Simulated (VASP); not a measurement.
Here is the system:

```yaml
crystal:
  lattice:
    - [0.00000, 3.39511, 3.39511]
    - [3.39511, 0.00000, 3.39511]
    - [3.39511, 3.39511, 0.00000]
  atoms:
    - { symbol: Mg, position: [0.25000, 0.25000, 0.25000] }
    - { symbol: Mg, position: [0.75000, 0.75000, 0.75000] }
    - { symbol: Sn, position: [0.00000, 0.00000, 0.00000] }
```

The numbers are results of revPBE GGA, VASP's PBE PAW potentials (set 64) (plane waves; VASP 6.6.1), not measurements. Settings: 520 eV cut-off, 8×8×8 Γ-centred mesh, first-order Methfessel-Paxton smearing of 0.10 eV, potentials Mg Sn_d.

Question: Give the stress tensor in GPa (positive for a compressed cell).

Answer: 
```
1.27  0.00  0.00
0.00  1.27  0.00
0.00  0.00  1.27
```
The pressure is its mean diagonal, 1.27 GPa.

The compound is Mg2Sn in the antifluorite structure. This cell is one point of a volume scan, at 0.97 of the reference volume.
